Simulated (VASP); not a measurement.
## Sb (relaxed from the layer:black-P structure): computed properties

Calculation: PBEsol GGA, VASP's PBE PAW potentials (set 64) (plane waves; VASP).

```
Property                                                                                                 Value
-----------------------------------------------  -------------------------------------------------------------
space group                                                                                          Pmna (53)
cell                                             a = 4.4000 Å, b = 20.9888 Å, c = 4.5809 Å, α = β = γ = 90.00°
band gap (over mesh and band path)                                                                     0.29 eV
smallest direct gap (over mesh and band path)                                                          0.34 eV
band-edge character without spin-orbit coupling                                     indirect, Γ-Z at 0.76 to Γ
band gap with spin-orbit coupling                                                                      0.25 eV
optical Γ-point spectrum                                        60i, 52, 59, 110, 135, 136, 155, 172, 176 cm⁻¹
```

```xyz
4
Lattice="4.5809 0.0000 0.0000 0.0000 4.4000 0.0000 0.0000 0.0000 20.9888" Properties=species:S:1:pos:R:3 pbc="T T T"
Sb     2.4699     0.0000    11.8895
Sb     4.4014     2.2000    11.8895
Sb     2.1110     0.0000     9.0993
Sb     0.1795     2.2000     9.0993
```

The cell holds vacuum, so volume and density refer to the whole cell.   The cell holds a wide vacuum, so values per volume refer to the whole cell. Unless said otherwise, spin-orbit coupling is left out, though it shifts the bands of the heavy elements here.

The cell is a hypothetical single sheet with vacuum, built from a generated structure and relaxed within its Pmna symmetry. The imaginary Γ mode (60i cm⁻¹) shows that it is a saddle point, not a minimum: the sheet can lower its energy by distorting, and the gaps above are those of the undistorted sheet.
